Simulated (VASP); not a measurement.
All values below come from PBEsol GGA, VASP's PBE PAW potentials (set 64) (plane waves; VASP).

The input files of a VASP run:

### KPOINTS
```
Automatic mesh
0
Gamma
11 11 7
0 0 0
```

File POSCAR:
```
MnAs
1
    1.7905665550    -3.1013518020    -0.0000000000
    1.7905665550     3.1013518020    -0.0000000000
    0.0000000000    -0.0000000000     5.3113342042
Mn As
2 2
Direct
  0.0000000000   0.0000000000   0.5000000000
  0.0000000000   0.0000000000   0.0000000000
  0.3333330000   0.6666670000   0.2500000000
  0.6666670000   0.3333330000   0.7500000000
```

**INCAR**
```
SYSTEM = MnAs
PREC = Accurate
ENCUT = 520
EDIFF = 1E-7
NELM = 100
ALGO = Normal
LREAL = .FALSE.
LASPH = .TRUE.
ISMEAR = -5
GGA = PS
LMAXMIX = 4
ISPIN = 2
MAGMOM = 2.4 2.4 -0.1 -0.1
LORBIT = 11
LWAVE = .FALSE.
LCHARG = .TRUE.
NEDOS = 601
ISIF = 2
LEFG = .TRUE.
```

POTCAR, in this order: Mn_pv As (PBE.64 set). Program: vasp_std.

Output of the run:

### OUTCAR
```
 ion  position               nearest neighbor table
   1  0.000  0.000  0.500-   3 2.46   4 2.46   4 2.46   3 2.46   4 2.46   3 2.46   2 2.66   2 2.66
  LATTYP: Found a hexagonal cell.
 ALAT       =     3.5811327241
 C/A-ratio  =     1.4831436345
 Subroutine PRICEL returns:
 Original cell was already a primitive cell.
 Subroutine GETGRP returns: Found 24 space group operations
The static configuration has the point symmetry D_3d.
 The point group associated with its full space group is D_6h.
The dynamic configuration has the point symmetry D_3d.
The overall configuration has the point symmetry D_3d.
 Subroutine INISYM returns: Found 24 space group operations
 Subroutine IBZKPT returns following result:
 Found     64 irreducible k-points:

 Following reciprocal coordinates:
            Coordinates               Weight
  0.000000  0.000000  0.000000      1.000000
  0.090909  0.000000  0.000000      6.000000
  0.181818  0.000000  0.000000      6.000000
  0.272727  0.000000  0.000000      6.000000
  0.363636 -0.000000  0.000000      6.000000
  0.454545  0.000000  0.000000      6.000000
  0.090909  0.090909  0.000000      6.000000
  0.181818  0.090909  0.000000     12.000000
  0.272727  0.090909  0.000000     12.000000
  0.363636  0.090909  0.000000     12.000000
  0.454545  0.090909  0.000000      6.000000
  0.181818  0.181818  0.000000      6.000000
  0.272727  0.181818  0.000000     12.000000
  0.363636  0.181818  0.000000     12.000000
  0.272727  0.272727  0.000000      6.000000
  0.363636  0.272727  0.000000      6.000000
  0.000000  0.000000  0.142857      2.000000
  0.090909  0.000000  0.142857     12.000000
  0.181818  0.000000  0.142857     12.000000
  0.272727  0.000000  0.142857     12.000000
  0.363636 -0.000000  0.142857     12.000000
  0.454545  0.000000  0.142857     12.000000
...
```

File OSZICAR:
```
       N       E                     dE             d eps       ncg     rms          rms(c)
DAV:   1     0.348185097339E+03    0.34819E+03   -0.19771E+04  6312   0.165E+03
DAV:   2    -0.124850660259E+02   -0.36067E+03   -0.35059E+03  6192   0.459E+02
DAV:   3    -0.330866831105E+02   -0.20602E+02   -0.20059E+02  7928   0.115E+02
DAV:   4    -0.335050085582E+02   -0.41833E+00   -0.41732E+00  6304   0.158E+01
DAV:   5    -0.335109032516E+02   -0.58947E-02   -0.58879E-02  7504   0.215E+00    0.198E+01
DAV:   6    -0.344413068925E+02   -0.93040E+00   -0.49844E+01  6856   0.723E+01    0.202E+01
DAV:   7    -0.304987003278E+02    0.39426E+01   -0.19260E+01  6552   0.495E+01    0.545E+00
DAV:   8    -0.305526858851E+02   -0.53986E-01   -0.12025E+00  6328   0.610E+00    0.288E+00
DAV:   9    -0.305318849951E+02    0.20801E-01   -0.14805E-01  6752   0.363E+00    0.875E-01
DAV:  10    -0.305319997969E+02   -0.11480E-03   -0.13146E-02  6512   0.781E-01    0.480E-01
DAV:  11    -0.305316383501E+02    0.36145E-03   -0.23142E-03  6928   0.453E-01    0.157E-01
DAV:  12    -0.305316563787E+02   -0.18029E-04   -0.34502E-04  7600   0.167E-01    0.455E-02
DAV:  13    -0.305316540761E+02    0.23025E-05   -0.47270E-05  6792   0.427E-02    0.151E-02
DAV:  14    -0.305316523598E+02    0.17163E-05   -0.82178E-06  6792   0.220E-02    0.781E-03
DAV:  15    -0.305316503764E+02    0.19834E-05   -0.56857E-07  6600   0.616E-03    0.224E-03
DAV:  16    -0.305316501163E+02    0.26018E-06   -0.17284E-07  3704   0.282E-03    0.115E-03
DAV:  17    -0.305316502939E+02   -0.17760E-06   -0.31316E-08  3120   0.117E-03    0.391E-04
DAV:  18    -0.305316503198E+02   -0.25946E-07   -0.43767E-09  3104   0.524E-04
   1 F= -.30531650E+02 E0= -.30531650E+02  d E =0.000000E+00  mag=     4.8749
```

**OUTCAR**
```
------------------------ aborting loop because EDIFF is reached ----------------------------------------
  FORCE on cell =-STRESS in cart. coord.  units (eV):
  Direction    XX          YY          ZZ          XY          YZ          ZX
  --------------------------------------------------------------------------------------
  Total        0.0332956      0.0332956      0.3800156      0.0000000      0.0000000      0.0000000
  in kB        0.9043208      0.9043205     10.3213587      0.0000000      0.0000000      0.0000000
  external PRESSURE =       4.0433333 kB  Pullay stress =       0.0000000 kB
  volume of cell :       58.99
      direct lattice vectors                 reciprocal lattice vectors
     1.790566555 -3.101351802  0.000000000     0.279241226 -0.161220020  0.000000000
     1.790566555  3.101351802  0.000000000     0.279241226  0.161220020  0.000000000
     0.000000000  0.000000000  5.311334204     0.000000000  0.000000000  0.188276610
 POSITION                                       TOTAL-FORCE (eV/Angst)
 -----------------------------------------------------------------------------------
      0.00000      0.00000      2.65567         0.000000      0.000000     -0.000000
      0.00000      0.00000      0.00000         0.000000      0.000000     -0.000000
      1.79057      1.03379      1.32783        -0.000000     -0.000000      0.000000
      1.79057     -1.03379      3.98350        -0.000000      0.000000     -0.000000
 -----------------------------------------------------------------------------------
    total drift:                                0.000000      0.000000      0.000000
  FREE ENERGIE OF THE ION-ELECTRON SYSTEM (eV)
  ---------------------------------------------------
  free  energy   TOTEN  =       -30.5316503198 eV

  energy  without entropy=      -30.5316503198  energy(sigma->0) =      -30.53165032

 total charge

# of ion       s       p       d       tot
------------------------------------------
    1        0.314   6.309   5.198  11.821
    2        0.314   6.309   5.198  11.821
    3        1.210   1.562   0.079   2.852
    4        1.210   1.562   0.079   2.852
--------------------------------------------------
tot          3.050  15.741  10.553  29.345

 magnetization (x)

# of ion       s       p       d       tot
------------------------------------------
    1        0.026   0.024   2.432   2.482
    2        0.026   0.024   2.432   2.482
    3       -0.004  -0.094   0.007  -0.092
    4       -0.004  -0.094   0.007  -0.092
--------------------------------------------------
tot          0.044  -0.141   4.878   4.781

 Electric field gradients after diagonalization (V/A^2)
 (convention: |V_zz| > |V_xx| > |V_yy|)
----------------------------------------------------------------------
 ion       V_xx      V_yy      V_zz     asymmetry (V_yy - V_xx)/ V_zz
----------------------------------------------------------------------
   1      22.973    22.968   -45.941       0.000
   2      22.973    22.968   -45.941       0.000
   3     -14.894   -14.893    29.787       0.000
   4     -14.894   -14.893    29.787       0.000
```
(Selected blocks of OUTCAR.)

### OUTCAR
```
 val. band max:        8.1870205923   @ k =   0.1818   0.1818   0.2857

 cond. band min:       8.0966467627   @ k =   0.0909   0.0000   0.4286


 Fermi energy:         8.1524298214

 spin component 1

 k-point     1 :       0.0000    0.0000    0.0000
  band No.  band energies     occupation
      1     -41.1682      1.00000
      2     -41.1682      1.00000
      3     -41.1464      1.00000
      4     -41.1463      1.00000
      5     -41.0509      1.00000
      6     -40.8418      1.00000
      7      -5.9579      1.00000
      8      -2.6409      1.00000
      9       1.0710      1.00000
     10       3.6242      1.00000
     11       3.6242      1.00000
     12       4.6319      1.00000
     13       5.2952      1.00000
     14       5.2952      1.00000
     15       5.6874      1.00000
     16       5.6875      1.00000
     17       6.8698      1.00000
     18       6.8698      1.00000
     19       8.6523      0.00000
     20       8.8552      0.00000
     21       8.8553      0.00000
     22      10.3024      0.00000
     23      11.8330      0.00000
     24      11.8330      0.00000

 k-point     2 :       0.0909    0.0000    0.0000
  band No.  band energies     occupation
      1     -41.1693      1.00000
      2     -41.1685      1.00000
      3     -41.1472      1.00000
      4     -41.1466      1.00000
      5     -41.0507      1.00000
      6     -40.8417      1.00000
      7      -5.8431      1.00000
      8      -2.6328      1.00000
      9       1.2049      1.00000
     10       3.5952      1.00000
     11       3.6578      1.00000
     12       4.5994      1.00000
     13       5.1665      1.00000
     14       5.2310      1.00000
     15       5.5561      1.00000
     16       5.7353      1.00000
     17       6.8233      1.00000
     18       6.8660      1.00000
     19       8.2917      0.30437
     20       8.6182      0.00000
     21       8.6991      0.00000
     22      10.4707      0.00000
...
```

For a metal the tetrahedron method with Blöchl corrections gives inexact stress and forces.

The compound is MnAs in the NiAs type structure. It was relaxed first, which changed the volume by -14 %.
